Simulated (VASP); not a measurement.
Here is the system:

```
HfZr
1.0
    3.17122     0.00000     0.00000
   -1.58561     2.74636     0.00000
    0.00000     0.00000     5.05029
Zr Hf
1 1
Cartesian
  1.58561   0.91545   0.00000
  0.00000   0.00000   2.52514
```

Calculation: PBEsol GGA, VASP's PBE PAW potentials (set 64) (plane waves; VASP 6.6.1). Settings: 400 eV cut-off, 15×15×8 Γ-centred mesh, tetrahedra with Blöchl corrections, potentials Zr_sv Hf_pv.

Task: The job: HfZr (space group P-6m2), 2 atoms, PBEsol, static run, 400 eV, 15×15×8 Γ-centred mesh. Roughly how much core time does it take on a busy server core?

Result: About 90 core-seconds (one run on a shared machine, a rough figure). It had 135 irreducible k-points, 15 bands, up to 812 plane waves and 15 electronic steps.

The structure comes from a computed database's HfZr entry (P-6m2); how it stands against other phases isn't given here. It was relaxed first.
